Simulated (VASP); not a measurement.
Given:

```
GdIrSi3
1.0
   -2.10143     2.10143     4.90318
    2.10143    -2.10143     4.90318
    2.10143     2.10143    -4.90318
Gd Si Ir
1 3 1
Direct
  0.00066   0.00066   0.00000
  0.58482   0.58482   0.00000
  0.23494   0.73494   0.50000
  0.73494   0.23494   0.50000
  0.34615   0.34615   0.00000
```

The numbers are results of PBEsol GGA, VASP's PBE PAW potentials (set 64) (plane waves; VASP 6.6.1), not measurements. Run with 300 eV cut-off, 7×7×7 Γ-centred mesh, Fermi-Dirac smearing of 0.10 eV, potentials Gd Si Ir.

At this cut-off the stress carries a Pulay error, which pulls relaxed volumes low. The run has a spin-polarised start. With one Gd per cell, the Gd moments can only order ferromagnetically; antiferromagnetic order was not tried. Unless said otherwise, spin-orbit coupling is left out, though it shifts the bands of the heavy elements here.

What does the run give for the cell moment, energy per atom (σ→0), pressure, largest force, band gap (on the k-mesh) with the smallest direct gap where there is one?

```json
{
  "band gap (on the k-mesh)": "none (metal, semimetal or under 0.01 eV)",
  "cell_moment": "6.86 μB",
  "energy per atom (σ→0)": "-8.680 eV/atom",
  "pressure": "-32.8 kbar",
  "largest_force": "0.086 eV/Å"
}
```

Give the moment on each site (PAW-sphere projection).

| site | moment (μB) |
|---|---|
| Gd1 | 6.73 |
| Si2 | -0.01 |
| Si3 | -0.01 |
| Si4 | -0.01 |
| Ir5 | -0.03 |

The absolute energy has meaning only against runs of the same code, potentials and settings.

The structure comes from a computed database's GdSi3Ir entry (I4mm); how it stands against other phases isn't given here. The cell was not relaxed at this level. The k-mesh is coarse (spacing up to 0.30 per Å, 2π included), so the numbers may not be converged in it.
